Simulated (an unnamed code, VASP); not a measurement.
# SiGe2 in two plane-wave programs, part 2 of 2

Aim: how closely do two programs agree when they are given the same cell, functional and k mesh? The cell is generated by rule, not measured, and may not be a known phase. The cell is taken from a series of runs on this material, whose earlier steps may have relaxed, scaled, displaced or heated it; both programs get it as it stands.

VASP 6.6.1 and the unnamed code.

So far. Step 2 (unnamed code: single point, PBEsol, pair 1): The run ends at a pressure of -0.60 GPa, with forces up to 0.11 eV/Å. Step 3 (VASP: single point, PBEsol, pair 1): The run ends at a pressure of -0.62 GPa, with forces up to 0.12 eV/Å.

## Step 5: VASP: single point, PBEsol, pair 2

Level of this step: PBEsol; plane waves and PAW (Si, Ge_d); invented cell (VASP).

A single point takes one fixed geometry, so differences don't come from the geometry; what else differs is listed under the comparison.

INCAR reads:

```
SYSTEM = SiGe2
PREC = Accurate
ENCUT = 500
EDIFF = 1E-06
NELM = 120
ISMEAR = 1
SIGMA = 0.15
LREAL = .FALSE.
ALGO = Normal
GGA = PS
NBANDS = 79
LORBIT = 11
LWAVE = .FALSE.
LCHARG = .FALSE.
ISIF = 2
LASPH = .TRUE.
GGA_COMPAT = .FALSE.
KPAR = 2
```

POSCAR reads:

```
SiGe2
1.0
    0.0000000000      3.0597254466      3.0597254466
   -6.1194508932      0.0000000000      0.0000000000
    0.0000000000     -6.1194508932      6.1194508932
Si Ge
4 8
Direct
    0.5000000000      0.5522922735      0.2500000000
    0.5000000000      0.4477077265      0.7500000000
    0.0000000000      0.0522922735      0.5000000000
    0.0000000000      0.9477077265      0.0000000000
    0.5000000000      0.7279207692      0.9757508104
    0.5000000000      0.7720792308      0.5242491896
    0.0000000000      0.2720792308      0.2257508104
    0.0000000000      0.2279207692      0.7742491896
    0.5000000000      0.2279207692      0.0242491896
    0.5000000000      0.2720792308      0.4757508104
    0.0000000000      0.7720792308      0.2742491896
    0.0000000000      0.7279207692      0.7257508104
```

KPOINTS reads:

```
Automatic mesh
0
Gamma
8 6 4
0 0 0
```

The projector-augmented-wave data sets are Si and Ge_d (PBE family, release 64).

Command:

```bash
> mpirun -np 2 vasp_std
```

Numbers of over 12 decimals in the logs are rounded to 6 here.

The log of the run:

```text
[banner, memory and clock lines left out]
running    2 mpi-ranks, on    1 nodes
[...]
[... a notice as in an earlier step ...]

 LDA part: xc-table for (Slater+PW92), standard interpolation
 POSCAR, INCAR and KPOINTS ok, starting setup
[...]
entering main loop
       N       E                     dE             d eps       ncg     rms          rms(c)
DAV:   1     0.166365169785E+04    0.16637E+04   -0.52447E+04 11902   0.399E+03
DAV:   2     0.286820816999E+03   -0.13768E+04   -0.13196E+04  9480   0.113E+03
DAV:   3    -0.235649306155E+02   -0.31039E+03   -0.29611E+03  9789   0.261E+02
DAV:   4    -0.575647502409E+02   -0.34000E+02   -0.32311E+02 11287   0.886E+01
[...]
DAV:  12    -0.585539513810E+02   -0.70580E-05   -0.10648E-04 11777   0.187E-01    0.592E-03
DAV:  13    -0.585539530727E+02   -0.16917E-05   -0.23952E-05 10675   0.641E-02    0.188E-03
DAV:  14    -0.585539536199E+02   -0.54721E-06   -0.44714E-06  8008   0.197E-02
   1 F= -.58553954E+02 E0= -.58555493E+02  d E =0.461694E-02
```

Hardware: 2 MPI ranks of AMD EPYC 9R45 (Zen 5), shared host.

Parts of OUTCAR (step 5):

```text
  Total       -1.6319150     -0.7997214     -0.7997214     -0.0000000      0.5356525      0.0000000
  in kB      -11.4096086     -5.5912893     -5.5912893     -0.0000000      3.7450389      0.0000000
  external PRESSURE =      -7.5307291 kB  Pullay stress =       0.0000000 kB

 POSITION                                       TOTAL-FORCE (eV/Angst)
 -----------------------------------------------------------------------------------
     -3.37973      0.00000      3.05973         0.036250     -0.099537      0.099537
     -2.73973     -3.05973      6.11945        -0.036250     -0.099537      0.099537
     -0.32000     -3.05973      3.05973         0.036250      0.099537     -0.099537
     -5.79945      0.00000      0.00000        -0.036250      0.099537     -0.099537
     -4.45448     -4.44120      7.50092         0.181045     -0.018350      0.018350
     -4.72470     -1.67825      4.73798         0.080375     -0.051655      0.051655
     -1.66498     -1.38147      1.38147         0.080375      0.051655     -0.051655
     -1.39475     -4.73798      4.73798         0.181045      0.018350     -0.018350
     -1.39475      1.38147      1.67825        -0.080375     -0.051655      0.051655
     -1.66498     -1.38147      4.44120        -0.181045     -0.018350      0.018350
     -4.72470     -1.67825      1.67825        -0.181045      0.018350     -0.018350
     -4.45448     -4.44120      4.44120        -0.080375      0.051655     -0.051655
 -----------------------------------------------------------------------------------
    total drift:                               -0.000000     -0.000000      0.000000

  FREE ENERGIE OF THE ION-ELECTRON SYSTEM (eV)
  ---------------------------------------------------
  free  energy   TOTEN  =       -58.5539536199 eV

  energy  without entropy=      -58.5585705600  energy(sigma->0) =      -58.55549260

[... 2 parts as in an earlier step ...]

[... 1 further part left out ...]
[key lines of the parts left out:]
E-fermi :   6.5833
```

The run ends at a pressure of -0.75 GPa, with forces up to 0.18 eV/Å.

## Step 6: unnamed code: single point, PBEsol, pair 2

The same cell, functional, mesh and smearing now go to the unnamed code, which takes its cutoff from its data sets.

The cell is taken from a series of runs on this material, whose earlier steps may have relaxed, scaled, displaced or heated it; both programs get it as it stands.

input.yaml reads:

```yaml
crystal:
  lattice:
    - [0.0, 3.0597254466, 3.0597254466]
    - [-6.1194508932, 0.0, 0.0]
    - [0.0, -6.1194508932, 6.1194508932]
  atoms:
    - { symbol: Si, position: [0.5, 0.5522922735, 0.25] }
    - { symbol: Si, position: [0.5, 0.4477077265, 0.75] }
    - { symbol: Si, position: [0.0, 0.0522922735, 0.5] }
    - { symbol: Si, position: [0.0, -0.0522922735, 0.0] }
    - { symbol: Ge, position: [0.5, 0.7279207692, -0.0242491896] }
    - { symbol: Ge, position: [0.5, 0.7720792308, 0.5242491896] }
    - { symbol: Ge, position: [0.0, 0.2720792308, 0.2257508104] }
    - { symbol: Ge, position: [0.0, 0.2279207692, 0.7742491896] }
    - { symbol: Ge, position: [0.5, 0.2279207692, 0.0242491896] }
    - { symbol: Ge, position: [0.5, 0.2720792308, 0.4757508104] }
    - { symbol: Ge, position: [0.0, 0.7720792308, 0.2742491896] }
    - { symbol: Ge, position: [0.0, 0.7279207692, 0.7257508104] }
kpoints:
  mp_grid: { grid: [8, 6, 4] }
hamiltonian:
  xc: pbesol
scf:
  occupations: { method: methfessel_paxton, width: 0.15 }
output:
  forces: true
  stress: true
  eigenvalues: true
```

Command:

```bash
> dft run input.yaml --threads 4 --pin off --max-ram 7168MiB --backend cpu --events-out ev --progress --plain --runs-dir out
```

The log of the run:

```text
[...]
Crystal: 12 atoms, lattice volume = 229.159 Å³
Basis set: ecut = 420 eV, 4495 PW (Γ), exchange–correlation on 60×90×120 points (8 copies of the dense FFT grid, shifted against one another)
Bands: 77, of which v1, the nominal top of the filled ones, is band 64 counted from 1 (63 counted from 0)
Symmetry: 8 space group operations
[...]
k-points: 60 of 192
[...]
k-point 0: bands = [... 60 lower, 8.0301, 8.4479, 8.4712, 8.5087, 8.5590, 9.1591, 9.2755, 9.5654, ... 9 higher]
  k-point 1: bands = [... 60 lower, 8.1982, 8.2854, 8.3500, 8.6243, 8.9222, 9.4100, 10.0177, 10.3517, ... 9 higher]
  k-point 2: bands = [... 60 lower, 8.1017, 8.1017, 8.2836, 8.2836, 10.0141, 10.0141, 10.7331, 10.7331, ... 9 higher]
  k-point 59: bands = [... 60 lower, 8.4465, 8.4465, 8.4465, 8.4465, 11.0017, 11.0017, 11.0017, 11.0017, ... 9 higher]
[key lines of the parts left out:]
SCF converged after 8 iterations
Free energy (F): -36510.034381 eV
Fermi energy:    9.559863 eV
P = ⅓ Tr σ = -0.7518 GPa (-7.518 kbar)
```

Elapsed: 13 s, on 4 threads of Arm Neoverse V2, shared host.

The run ends at a pressure of -0.75 GPa, with forces up to 0.18 eV/Å.

## Step 7: Side by side

Both answers:

```tsv
quantity	unnamed code	VASP	difference
pressure (GPa)	-0.75	-0.75	0.00
```

Forces on 7 of the 12 atoms, those with the largest forces and the largest differences (eV/Å; atoms numbered as in POSCAR):

```tsv
atom	unnamed code x, y, z	VASP x, y, z
Si1	0.039, -0.099, 0.099	0.036, -0.100, 0.100
Si3	0.039, 0.099, -0.099	0.036, 0.100, -0.100
Si4	-0.039, 0.099, -0.099	-0.036, 0.100, -0.100
Ge5	0.182, -0.019, 0.019	0.181, -0.018, 0.018
Ge8	0.182, 0.019, -0.019	0.181, 0.018, -0.018
Ge10	-0.182, -0.019, 0.019	-0.181, -0.018, 0.018
Ge11	-0.182, 0.019, -0.019	-0.181, 0.018, -0.018
```

The forces differ by 1.0 meV/Å r.m.s., which is 1.2 % of the r.m.s. force of 0.086 eV/Å (both taken over all components).

## Step 8: unnamed code: single point, PBEsol, pair 3

A single point takes one fixed geometry, so differences don't come from the geometry; what else differs is listed under the comparison.

The cell is taken from a series of runs on this material, whose earlier steps may have relaxed, scaled, displaced or heated it; both programs get it as it stands.

input.yaml reads:

```yaml
crystal:
  lattice:
    - [0.0, 3.0597254466, 3.0597254466]
    - [-6.1194508932, 0.0, 0.0]
    - [0.0, -6.1194508932, 6.1194508932]
  atoms:
    - { symbol: Si, position: [0.5, 0.5735360097, 0.25] }
    - { symbol: Si, position: [0.5, 0.4264639903, 0.75] }
    - { symbol: Si, position: [0.0, 0.0735360097, 0.5] }
    - { symbol: Si, position: [0.0, -0.0735360097, 0.0] }
    - { symbol: Ge, position: [0.5, 0.7189510817, -0.0341004229] }
    - { symbol: Ge, position: [0.5, 0.7810489183, 0.5341004229] }
    - { symbol: Ge, position: [0.0, 0.2810489183, 0.2158995771] }
    - { symbol: Ge, position: [0.0, 0.2189510817, 0.7841004229] }
    - { symbol: Ge, position: [0.5, 0.2189510817, 0.0341004229] }
    - { symbol: Ge, position: [0.5, 0.2810489183, 0.4658995771] }
    - { symbol: Ge, position: [0.0, 0.7810489183, 0.2841004229] }
    - { symbol: Ge, position: [0.0, 0.7189510817, 0.7158995771] }
kpoints:
  mp_grid: { grid: [8, 6, 4] }
hamiltonian:
  xc: pbesol
scf:
  occupations: { method: methfessel_paxton, width: 0.15 }
output:
  forces: true
  stress: true
  eigenvalues: true
```

The log of the run:

```text
[...]
Crystal: 12 atoms, lattice volume = 229.159 Å³
Basis set: ecut = 420 eV, 4495 PW (Γ), exchange–correlation on 60×90×120 points (8 copies of the dense FFT grid, shifted against one another)
Bands: 77, of which v1, the nominal top of the filled ones, is band 64 counted from 1 (63 counted from 0)
Symmetry: 8 space group operations
[...]
k-points: 60 of 192
[...]
k-point 0: bands = [... 60 lower, 8.1887, 8.4156, 8.5135, 8.5177, 8.5749, 9.2776, 9.3161, 9.4412, ... 9 higher]
  k-point 1: bands = [... 60 lower, 8.1970, 8.2158, 8.3759, 8.6133, 8.8474, 9.3221, 10.0197, 10.4520, ... 9 higher]
  k-point 2: bands = [... 60 lower, 8.2163, 8.2163, 8.2176, 8.2176, 9.8150, 9.8150, 10.5791, 10.5791, ... 9 higher]
  k-point 59: bands = [... 60 lower, 8.5783, 8.5783, 8.5783, 8.5783, 10.9697, 10.9697, 10.9697, 10.9697, ... 9 higher]
[key lines of the parts left out:]
SCF converged after 8 iterations
Free energy (F): -36509.990723 eV
Fermi energy:    9.515750 eV
P = ⅓ Tr σ = -0.9070 GPa (-9.070 kbar)
```

It took 12 s on 4 threads of Arm Neoverse V2, shared host.

The run ends at a pressure of -0.91 GPa, with forces up to 0.34 eV/Å.

## Step 9: VASP: single point, PBEsol, pair 3

The same cell, functional, mesh and smearing now go to VASP, with its own data sets.

INCAR is that of step 5.

POSCAR reads:

```
SiGe2
1.0
    0.0000000000      3.0597254466      3.0597254466
   -6.1194508932      0.0000000000      0.0000000000
    0.0000000000     -6.1194508932      6.1194508932
Si Ge
4 8
Direct
    0.5000000000      0.5735360097      0.2500000000
    0.5000000000      0.4264639903      0.7500000000
    0.0000000000      0.0735360097      0.5000000000
    0.0000000000      0.9264639903      0.0000000000
    0.5000000000      0.7189510817      0.9658995771
    0.5000000000      0.7810489183      0.5341004229
    0.0000000000      0.2810489183      0.2158995771
    0.0000000000      0.2189510817      0.7841004229
    0.5000000000      0.2189510817      0.0341004229
    0.5000000000      0.2810489183      0.4658995771
    0.0000000000      0.7810489183      0.2841004229
    0.0000000000      0.7189510817      0.7158995771
```

KPOINTS is that of step 5.

Command:

```bash
> mpirun -np 2 vasp_std
```

The log of the run:

```text
[... set-up lines as in an earlier step ...]
 entering main loop
       N       E                     dE             d eps       ncg     rms          rms(c)
DAV:   1     0.166352371740E+04    0.16635E+04   -0.52354E+04 11852   0.399E+03
DAV:   2     0.286283052340E+03   -0.13772E+04   -0.13197E+04  9480   0.114E+03
DAV:   3    -0.238984181567E+02   -0.31018E+03   -0.29624E+03  9796   0.261E+02
DAV:   4    -0.575109361695E+02   -0.33613E+02   -0.31979E+02 11355   0.888E+01
[...]
DAV:  12    -0.585117760545E+02   -0.31388E-05   -0.80198E-05 12515   0.116E-01    0.791E-03
DAV:  13    -0.585117759390E+02    0.11552E-06   -0.12950E-05  9657   0.632E-02    0.196E-03
DAV:  14    -0.585117763748E+02   -0.43581E-06   -0.34356E-06  7811   0.144E-02
   1 F= -.58511776E+02 E0= -.58511926E+02  d E =0.449318E-03
```

OUTCAR, selected parts (step 9):

```text
  Total       -2.0076937     -0.9325852     -0.9325852      0.0000000      1.2111839      0.0000000
  in kB      -14.0368831     -6.5202121     -6.5202121      0.0000000      8.4680479      0.0000000
  external PRESSURE =      -9.0257691 kB  Pullay stress =       0.0000000 kB

 POSITION                                       TOTAL-FORCE (eV/Angst)
 -----------------------------------------------------------------------------------
     -3.50973      0.00000      3.05973         0.160980     -0.154584      0.154584
     -2.60973     -3.05973      6.11945        -0.160980     -0.154584      0.154584
     -0.45000     -3.05973      3.05973         0.160980      0.154584     -0.154584
     -5.66945      0.00000      0.00000        -0.160980      0.154584     -0.154584
     -4.39959     -4.38091      7.44064         0.319907     -0.086149      0.086149
     -4.77959     -1.73854      4.79826         0.127556      0.053043     -0.053043
     -1.71987     -1.32119      1.32119         0.127556     -0.053043      0.053043
     -1.33986     -4.79826      4.79826         0.319907      0.086149     -0.086149
     -1.33986      1.32119      1.73854        -0.127556      0.053043     -0.053043
     -1.71987     -1.32119      4.38091        -0.319907     -0.086149      0.086149
     -4.77959     -1.73854      1.73854        -0.319907      0.086149     -0.086149
     -4.39959     -4.38091      4.38091        -0.127556     -0.053043      0.053043
 -----------------------------------------------------------------------------------
    total drift:                               -0.000000      0.000000     -0.000000

  FREE ENERGIE OF THE ION-ELECTRON SYSTEM (eV)
  ---------------------------------------------------
  free  energy   TOTEN  =       -58.5117763748 eV

  energy  without entropy=      -58.5122256927  energy(sigma->0) =      -58.51192615

[... 2 parts as in an earlier step ...]

[... 1 further part left out ...]
[key lines of the parts left out:]
E-fermi :   6.5395
```

The run ends at a pressure of -0.90 GPa, with forces up to 0.34 eV/Å.

## Step 10: Comparison

The two programs side by side:

```tsv
quantity	unnamed code	VASP	difference
pressure (GPa)	-0.91	-0.90	0.00
```

Forces on 7 of the 12 atoms, those with the largest forces and the largest differences (eV/Å; atoms numbered as in POSCAR):

```tsv
atom	unnamed code x, y, z	VASP x, y, z
Si1	0.164, -0.153, 0.153	0.161, -0.155, 0.155
Si3	0.164, 0.153, -0.153	0.161, 0.155, -0.155
Si4	-0.164, 0.153, -0.153	-0.161, 0.155, -0.155
Ge5	0.320, -0.087, 0.087	0.320, -0.086, 0.086
Ge8	0.320, 0.087, -0.087	0.320, 0.086, -0.086
Ge10	-0.320, -0.087, 0.087	-0.320, -0.086, 0.086
Ge11	-0.320, 0.087, -0.087	-0.320, 0.086, -0.086
```

The forces differ by 1.4 meV/Å r.m.s., which is 0.9 % of the r.m.s. force of 0.154 eV/Å (both taken over all components).

## Step 11: Results

```
r.m.s. force difference (single point, PBEsol, pair 1) : 0.95 meV/Å
r.m.s. force difference (single point, PBEsol, pair 2) : 1.0 meV/Å
r.m.s. force difference (single point, PBEsol, pair 3) : 1.4 meV/Å
```

**Reading.** The r.m.s. force difference is 1.4 meV/Å (single point, PBEsol, pair 3), within the 12 meV/Å picked in this series as the mark of a large difference. 2 further pairs of this series are not shown here. Such differences can come from data sets, numerical settings and the points named under the comparisons, not from the functional's error against experiment.

[Lines on the potential files, build, host, timing and source positions are cut from VASP's logs without a mark.]

[Logs are printed without paths, hosts, clocks, repeated set-up lines and the standing remarks that a program may print on its own settings, such as how far it seeks lower states.]

[Hosts, paths, dates, database ids (printed as entryN), source tags and the programs' standing remarks are cut or masked in the printed files.]

[VASP runs that did not converge can be left out without a line of their own.]
